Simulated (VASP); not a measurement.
# HfSi23O48 (a cell with a defect) in VASP: single point with PBEsol

Aim: the single point of HfSi23O48 (a cell with a defect) with PBEsol.

Program: VASP 6.6.1. These are calculated values, not measurements. Logs are shortened: lines on timing, memory, paths and dates and some standing lists are left out, and cuts for length are marked.

## (1) The cell of the first run

The cell holds a defect, 72 atoms: a = 9.902 Å, b = 9.902 Å, c = 10.886 Å, α = 90.00°, β = 90.00°, γ = 120.00°.

## (2) Single point, PBEsol

File INCAR:

```
  PREC = Accurate
  ENCUT = 520
  EDIFF = 1E-6
  ISMEAR = -1
  SIGMA = 0.05
  LREAL = Auto
  LASPH = T
  NELM = 60
  ALGO = Normal
  ISIF = 2
  LWAVE = F
  LCHARG = T
  GGA = PS
  LELF = T
  LVHAR = T
  NBANDS = 237
  ISYM = 0
```

File KPOINTS:

```
Automatic mesh
0
Gamma
  1 1 1
  0.25 0.25 0.25
```

File POSCAR:

```
HfSi23O48
1.0
    9.9016390000      0.0000000000      0.0000000000
   -4.9508190000      8.5750710000      0.0000000000
    0.0000000000      0.0000000000     10.8858800000
Si Hf O
23 1 48
Direct
    0.2363860000      0.0055210000      0.1692200000
    0.2307900000      0.9958470000      0.6770940000
    0.2304760000      0.4990960000      0.1663600000
    0.2312630000      0.5211680000      0.6738700000
    0.7232710000      0.9932350000      0.1650420000
    0.7373110000      0.9981050000      0.6678190000
    0.7433510000      0.4979050000      0.1593600000
    0.7319150000      0.4884760000      0.6623770000
    0.9958350000      0.2309820000      0.3225140000
    0.0055020000      0.2367850000      0.8301340000
    0.9978990000      0.7374680000      0.3316850000
    0.9928720000      0.7231860000      0.8343970000
    0.5208930000      0.2311850000      0.3254530000
    0.4988620000      0.2305540000      0.8330910000
    0.4884860000      0.7323460000      0.3369790000
    0.4977250000      0.7435410000      0.8401630000
    0.2711230000      0.2713060000      0.9997400000
    0.2628650000      0.7679740000      0.0026660000
    0.2600510000      0.7740820000      0.5039610000
    0.7680580000      0.2633150000      0.9967160000
    0.7737720000      0.2601000000      0.4954130000
    0.7587460000      0.7588990000      0.9997730000
    0.7550860000      0.7552590000      0.4997320000
    0.2829730000      0.2830000000      0.4998860000
    0.2129930000      0.1414720000      0.1081240000
    0.2012840000      0.1339360000      0.6321350000
    0.2085290000      0.6378670000      0.1101370000
    0.1957700000      0.6529540000      0.6195210000
    0.6999680000      0.1287960000      0.1021400000
    0.7110280000      0.1307180000      0.6039980000
    0.7028460000      0.6254430000      0.1047570000
    0.7005410000      0.6207160000      0.6038850000
    0.3697890000      0.0726740000      0.2758280000
    0.3632360000      0.0615430000      0.7843280000
    0.3527750000      0.5669220000      0.2811380000
    0.3528810000      0.5845870000      0.7875450000
    0.8531490000      0.0686230000      0.2723760000
    0.8743570000      0.0735140000      0.7703260000
    0.8720070000      0.5748020000      0.2678540000
    0.8594690000      0.5612110000      0.7731030000
    0.4754570000      0.3087690000      0.4366500000
    0.4324710000      0.2986170000      0.9384620000
    0.4198510000      0.7953080000      0.4445400000
    0.4310200000      0.8082480000      0.9472060000
    0.9401450000      0.2924780000      0.4410140000
    0.9289330000      0.2875510000      0.9392680000
    0.9161650000      0.7879720000      0.4365380000
    0.9189540000      0.7854780000      0.9380440000
    0.1337850000      0.2014100000      0.3677420000
    0.1413340000      0.2132790000      0.8913290000
    0.1306350000      0.7112800000      0.3954110000
    0.1284100000      0.6997460000      0.8971760000
    0.6526650000      0.1956900000      0.3798500000
    0.6378810000      0.2089890000      0.8892820000
    0.6207260000      0.7009600000      0.3954710000
    0.6252670000      0.7030750000      0.8948080000
    0.0616240000      0.3633410000      0.2152350000
    0.0727100000      0.3700400000      0.7234120000
    0.0731370000      0.8744860000      0.2291410000
    0.0683810000      0.8531130000      0.7271030000
    0.5844170000      0.3529350000      0.2118710000
    0.5664180000      0.3527420000      0.7181880000
    0.5612080000      0.8599300000      0.2262840000
    0.5746730000      0.8722710000      0.7317250000
    0.2985830000      0.4327180000      0.0610060000
    0.3089530000      0.4757500000      0.5627290000
    0.2868880000      0.9288190000      0.0600140000
    0.2922720000      0.9403850000      0.5584340000
    0.8082070000      0.4313780000      0.0522860000
    0.7949010000      0.4198700000      0.5548330000
    0.7855090000      0.9191940000      0.0614470000
    0.7878340000      0.9162680000      0.5630780000
```

Potentials or basis: VASP PAW PBE potentials, release 64 (Si, Hf_pv, O).

On the command line:

```
> cat potpaw_PBE.64/Si/POTCAR potpaw_PBE.64/Hf_pv/POTCAR potpaw_PBE.64/O/POTCAR > POTCAR
> mpirun -np 1 vasp_std > vasp.out
```

OUTCAR:

```text
PREC = Accurate
   ENCUT = 520
   EDIFF = 1E-6
   ISMEAR = -1
   LREAL = Auto
   LASPH = T
   NELM = 60
   ISIF = 2
   GGA = PS
   ISYM = 0

 ion  position               nearest neighbor table
   1  0.236  0.006  0.169-  25 1.62  67 1.62  59 1.62  33 1.63  11 3.08  18 3.08  13 3.09  17 3.09

   2  0.231  0.996  0.677-  26 1.61  60 1.61  34 1.63  68 1.64  19 3.02  14 3.03  12 3.07  24 3.26

   3  0.230  0.499  0.166-  27 1.62  57 1.62  65 1.63  35 1.63   9 3.03  15 3.07  17 3.07  18 3.08

   4  0.231  0.521  0.674-  66 1.61  36 1.62  28 1.62  58 1.63  19 3.01  16 3.05  10 3.09  24 3.26

   5  0.723  0.993  0.165-  37 1.62  29 1.62  71 1.63  63 1.63   9 3.07  20 3.09  22 3.09  15 3.09

   6  0.737  0.998  0.668-  72 1.62  30 1.62  64 1.62  38 1.62  21 3.07  10 3.08  16 3.09  23 3.10

   7  0.743  0.498  0.159-  61 1.61  31 1.62  39 1.62  69 1.62  20 3.03  13 3.05  22 3.05  11 3.09

   8  0.732  0.488  0.662-  32 1.62  70 1.63  40 1.63  62 1.63  14 3.07  21 3.09  23 3.09  12 3.10

   9  0.996  0.231  0.323-  49 1.61  37 1.61  57 1.63  45 1.64  21 3.02   3 3.03   5 3.07  24 3.26

  10  0.006  0.237  0.830-  50 1.62  46 1.62  38 1.62  58 1.63   6 3.08  20 3.08   4 3.09  17 3.09

  11  0.998  0.737  0.332-  47 1.62  51 1.62  39 1.62  59 1.62  19 3.07   1 3.08   7 3.09  23 3.10

  12  0.993  0.723  0.834-  60 1.62  52 1.62  48 1.62  40 1.63   2 3.07  18 3.08  22 3.09   8 3.10

  13  0.521  0.231  0.325-  41 1.61  61 1.62  53 1.62  33 1.63  21 3.01   7 3.05   1 3.09  24 3.26

  14  0.499  0.231  0.833-  54 1.62  34 1.62  42 1.63  62 1.63   2 3.03   8 3.07  17 3.07  20 3.09

  15  0.488  0.732  0.337-  55 1.62  43 1.63  63 1.63  35 1.63   3 3.07  19 3.09  23 3.09   5 3.09

  16  0.498  0.744  0.840-  36 1.61  56 1.62  64 1.62  44 1.62  18 3.03   4 3.05  22 3.05   6 3.09

  17  0.271  0.271  1.000-  50 1.62  25 1.62  42 1.62  65 1.62   3 3.07  14 3.07   1 3.09  10 3.09

  18  0.263  0.768  0.003-  67 1.61  27 1.62  44 1.62  52 1.63  16 3.03   1 3.08   3 3.08  12 3.08

  19  0.260  0.774  0.504-  51 1.62  43 1.62  68 1.62  28 1.63   4 3.01   2 3.02  11 3.07  15 3.09

  20  0.768  0.263  0.997-  46 1.61  54 1.62  69 1.62  29 1.63   7 3.03  10 3.08  14 3.09   5 3.09

  21  0.774  0.260  0.495-  30 1.62  70 1.62  45 1.62  53 1.63  13 3.01   9 3.02   6 3.07   8 3.09

  22  0.759  0.759  1.000-  71 1.62  48 1.62  31 1.62  56 1.62   7 3.05  16 3.05   5 3.09  12 3.09

  23  0.755  0.755  0.500-  72 1.61  47 1.61  55 1.62  32 1.62   8 3.09  15 3.09  11 3.10   6 3.10
[... 49 lines left out ...]
  71  0.786  0.919  0.061-  22 1.62   5 1.63
  72  0.788  0.916  0.563-  23 1.61   6 1.62

IMPORTANT INFORMATION: All symmetrisations will be switched off!
NOSYMM: (Re-)initialisation of all symmetry stuff for point group C_1.

----------------------------------------------------------------------------------------

                                     Primitive cell

  volume of cell :     924.2902

  direct lattice vectors                    reciprocal lattice vectors
     9.901639000  0.000000000  0.000000000     0.100993381  0.058308549  0.000000000
    -4.950819000  8.575071000  0.000000000     0.000000000  0.116617110  0.000000000
     0.000000000  0.000000000 10.885880000     0.000000000  0.000000000  0.091862119

  length of vectors
     9.901639000  9.901638825 10.885880000     0.116617108  0.116617110  0.091862119

  position of ions in fractional coordinates (direct lattice)
     0.236386000  0.005521000  0.169220000
     0.230790000  0.995847000  0.677094000
     0.230476000  0.499096000  0.166360000
     0.231263000  0.521168000  0.673870000
     0.723271000  0.993235000  0.165042000
     0.737311000  0.998105000  0.667819000
[... 64 lines left out ...]
     0.785509000  0.919194000  0.061447000
     0.787834000  0.916268000  0.563078000

  ion indices of the primitive-cell ions
   primitive index   ion index
                 1           1
                 2           2
                 3           3
                 4           4
                 5           5
                 6           6
[... 64 lines left out ...]
                71          71
                72          72

----------------------------------------------------------------------------------------

 KPOINTS: Automatic mesh

Automatic generation of k-mesh.
 Grid dimensions read from file:
 generate k-points for:    1    1    1

 Generating k-lattice:

  Cartesian coordinates                     Fractional coordinates (reciprocal lattice)
     0.100993381  0.058308549  0.000000000     1.000000000 -0.000000000  0.000000000
     0.000000000  0.116617110  0.000000000     0.000000000  1.000000000  0.000000000
     0.000000000  0.000000000  0.091862119     0.000000000  0.000000000  1.000000000

  Length of vectors
     0.116617108  0.116617110  0.091862119

  Shift w.r.t. Gamma in fractional coordinates (k-lattice)
     0.250000000  0.250000000  0.250000000

 Subroutine IBZKPT returns following result:
 ===========================================

 Found      6 irreducible k-points:

 Following reciprocal coordinates:
            Coordinates               Weight
  0.250000  0.250000  0.250000      2.000000
 -0.250000  0.500000  0.250000      2.000000
  0.500000  0.250000  0.250000      2.000000
 -0.250000 -0.250000  0.250000      2.000000
  0.250000  0.500000  0.250000      2.000000
  0.500000 -0.250000  0.250000      2.000000
   k-points           NKPTS =      6   k-points in BZ     NKDIM =      6   number of bands    NBANDS=    237
   number of dos      NEDOS =    301   number of ions     NIONS =     72
   total plane-waves  NPLWV = 537600
   dimension x,y,z NGX =    80 NGY =   80 NGZ =   84
   dimension x,y,z NGXF=   160 NGYF=  160 NGZF=  168
   ions per type =              23   1  48
   NGX,Y,Z   is equivalent  to a cutoff of  13.43, 13.43, 12.83 a.u.
   NGXF,Y,Z  is equivalent  to a cutoff of  26.86, 26.86, 25.66 a.u.
 SYSTEM =  unknown system
   PREC   = accura    normal or accurate (medium, high low for compatibility)
   ISTART =      0    job   : 0-new  1-cont  2-samecut
   ICHARG =      2    charge: 1-file 2-atom 10-const
   ISPIN  =      1    spin polarized calculation?
   LNONCOLLINEAR =      F non collinear calculations
   LSORBIT =      F    spin-orbit coupling
   LASPH  =      T    aspherical Exc in radial PAW
   ENCUT  =  520.0 eV  38.22 Ry    6.18 a.u.  18.41 18.41 20.24*2*pi/ulx,y,z
   NELM   =     60;   NELMIN=  2; NELMDL= -5     # of ELM steps
   EDIFF  = 0.1E-05   stopping-criterion for ELM
   LREAL  =      T    real-space projection
   EDIFFG = 0.1E-04   stopping-criterion for IOM
   NSW    =      0    number of steps for IOM
   IBRION =     -1    ionic relax: 0-MD 1-quasi-New 2-CG
   NFREE  =      0    steps in history (QN), initial steepest desc. (CG)
   ISIF   =      2    stress and relaxation
   ISYM   =      0    0-nonsym 1-usesym 2-fastsym
   POTIM  = 0.5000    time-step for ionic-motion
   TEBEG  =    0.0;   TEEND  =   0.0 temperature during run
   PSTRESS=    0.0 pullay stress
   NELECT =     390.0000    total number of electrons
   NUPDOWN=      -1.0000    fix difference up-down
   EMIN   =  10.00;   EMAX   =-10.00  energy-range for DOS
   EFERMI =   0.00;   METHOD = LEGACY
   ISMEAR =    -1;   SIGMA  =   0.05  broadening in eV -4-tet -1-fermi 0-gaus
   EFERMI_NEDOS =   21; number of points for ismear=-14 and -15
   IALGO  =     38    algorithm
   IMIX   =      4    mixing-type and parameters
     AMIX     =   0.40;   BMIX     =  1.00
     AMIX_MAG =   1.60;   BMIX_MAG =  1.00
  volume/ion in A,a.u.               =      12.84        86.63
  Fermi-wavevector in a.u.,A,eV,Ry     =   1.227892  2.320380 20.513767  1.507719
  Thomas-Fermi vector in A             =   2.362838
   LORBIT       =      0    0 simple, 1 ext, 2 COOP (PROOUT), +10 PAW based schemes
   GGA     = PS    functional components
   LHFCALC =     F    Hartree Fock is set to
   AEXX    =    0.0000 exact exchange contribution
   IVDW    =     0    specifies the selected vdW correction
   LEPSILON=     F    determine dielectric tensor
   LRPA    =     F    only Hartree local field effects (RPA)
 non-spin polarized calculation
  energy-cutoff  :      520.00
  volume of cell :      924.29
 maximum number of plane-waves:     24895
 NGX is ok and might be reduce to    80
   NGX = 37   NGY = 37   NGZ = 41

 number of electron     389.9999980 magnetization

 Free energy of the ion-electron system (eV)
  ---------------------------------------------------
  ext. energy  EPLUGINS =         0.00000000
  ---------------------------------------------------
  free energy    TOTEN  =      -597.67657635 eV

  energy without entropy =     -597.67657635  energy(sigma->0) =     -597.67657635

 E-fermi :   2.2050     XC(G=0):  -9.4074

 val. band max:        0.8422581441   @ k =   0.5000  -0.2500   0.2500
 cond. band min:       7.3280969570   @ k =   0.2500   0.5000   0.2500
 fundamental gap:      6.4858388128
 Fermi energy:         2.2050273178

 k-point     1 :       0.2500    0.2500    0.2500
  band No.  band energies     occupation
      1     -27.4989      2.00000
      2     -27.4672      2.00000
      3     -27.4542      2.00000
      4     -18.2312      2.00000
      5     -18.0948      2.00000
      6     -18.0544      2.00000
[... 1249 lines left out ...]
    206       8.8614      0.00000
    207       9.2690      0.00000
 [bands above 207 left out]

------------------------ aborting loop because EDIFF is reached ----------------------------------------

  FORCE on cell =-STRESS in cart. coord.  units (eV):
  Direction    XX          YY          ZZ          XY          YZ          ZX
  --------------------------------------------------------------------------------------
  -------------------------------------------------------------------------------------
  Total        8.7095014      4.8854910      7.4330726     -3.3228132      0.2825337     -0.5112387
  in kB       15.0971692      8.4685772     12.8845900     -5.7598100      0.4897478     -0.8861881
  external PRESSURE =      12.1501121 kB  Pullay stress =       0.0000000 kB

 VOLUME and BASIS-vectors are now :
 -----------------------------------------------------------------------------
  energy-cutoff  :      520.00
  volume of cell :      924.29
      direct lattice vectors                 reciprocal lattice vectors
     9.901639000  0.000000000  0.000000000     0.100993381  0.058308549  0.000000000
    -4.950819000  8.575071000  0.000000000     0.000000000  0.116617110  0.000000000
     0.000000000  0.000000000 10.885880000     0.000000000  0.000000000  0.091862119

 POSITION                                       TOTAL-FORCE (eV/Angst)
 -----------------------------------------------------------------------------------
      2.31328      0.04734      1.84211        -0.021562      0.003593      0.015472
     -2.64506      8.53946      7.37076         0.000744     -0.024676     -0.001376
     -0.18884      4.27978      1.81097        -0.011300     -0.001653     -0.001160
     -0.29033      4.46905      7.33567        -0.039584     -0.021277      0.025944
      2.24424      8.51706      1.79663        -0.024248     -0.005999     -0.000444
      2.35915      8.55882      7.26980        -0.009264     -0.010575     -0.000956
[... 64 lines left out ...]
      3.22706      7.88215      0.66890        -0.001633      0.021535     -0.012741
      3.26457      7.85706      6.12960        -0.001915      0.015930     -0.013923
 -----------------------------------------------------------------------------------
    total drift:                                0.002473     -0.010887     -0.009648

  FREE ENERGIE OF THE ION-ELECTRON SYSTEM (eV)
  ---------------------------------------------------
  free  energy   TOTEN  =      -597.6765763451 eV

  energy  without entropy=     -597.6765763451  energy(sigma->0) =     -597.67657635
```

Wall time 76 min (1 thread of Intel Xeon Platinum 8375C at 2.90GHz (Ice Lake), shared host); peak memory 1.5 GiB.

Results:

```
Free energy            : -597.6766 eV
Pressure               : 1.2 GPa
Largest force          : 0.219 eV/Å
Band gap on the k mesh : 6.49 eV
```

Forces on the atoms (eV/Å):
```
Si  -0.022  0.004  0.015
Si   0.001 -0.025 -0.001
Si  -0.011 -0.002 -0.001
Si  -0.040 -0.021  0.026
Si  -0.024 -0.006  0.000
Si  -0.009 -0.011 -0.001
Si  -0.010  0.009  0.005
Si  -0.014 -0.002  0.002
Si  -0.023 -0.013  0.003
Si   0.016 -0.017 -0.016
Si  -0.005 -0.012  0.003
Si   0.005 -0.027 -0.005
Si   0.000 -0.046 -0.020
Si   0.007 -0.010 -0.004
Si   0.004 -0.012  0.008
Si   0.014 -0.005 -0.007
Si   0.005  0.010 -0.002
Si  -0.007  0.010 -0.003
Si   0.010  0.005 -0.005
Si   0.009  0.000 -0.004
Si   0.001  0.013  0.010
Si   0.008  0.015 -0.004
Si   0.006  0.007  0.003
Hf  -0.004 -0.004  0.000
O   -0.018  0.011  0.002
O   -0.059  0.165 -0.131
O   -0.018  0.015  0.002
O   -0.034  0.014  0.014
O   -0.021  0.011  0.009
O   -0.018  0.015  0.004
O   -0.023  0.006  0.019
O   -0.017  0.015  0.010
O    0.011 -0.010  0.018
O    0.008 -0.024  0.018
O    0.010 -0.023  0.018
O    0.002 -0.021  0.017
O    0.002 -0.015  0.015
O    0.006 -0.013  0.020
O    0.001 -0.020  0.005
O    0.006 -0.016  0.014
O   -0.157  0.015  0.112
O    0.022  0.015  0.009
O    0.017  0.008  0.005
O    0.014  0.020  0.020
O    0.033  0.014  0.013
O    0.014  0.010  0.015
O    0.015  0.006  0.008
O    0.016  0.009  0.014
O    0.170  0.030  0.127
O    0.017 -0.009 -0.002
O    0.019 -0.010 -0.007
O    0.023 -0.012 -0.004
O    0.030 -0.022 -0.015
O    0.025 -0.009 -0.002
O    0.019 -0.009 -0.012
O    0.017 -0.016 -0.016
O   -0.025 -0.004 -0.016
O   -0.016 -0.002 -0.013
O   -0.014 -0.001 -0.019
O   -0.016 -0.006 -0.015
O   -0.021 -0.008 -0.019
O   -0.022 -0.005 -0.019
O   -0.016 -0.004 -0.012
O   -0.017 -0.009 -0.006
O    0.002  0.024 -0.007
O    0.090 -0.128 -0.112
O    0.005  0.018 -0.014
O   -0.005  0.034 -0.012
O    0.010  0.024 -0.018
O    0.000  0.017 -0.009
O   -0.002  0.022 -0.013
O   -0.002  0.016 -0.014
```

Caveat: the PAW data sets were made with another functional, which shifts forces and pressure a little; spin-orbit coupling is left out, which moves the levels of the heavy elements.
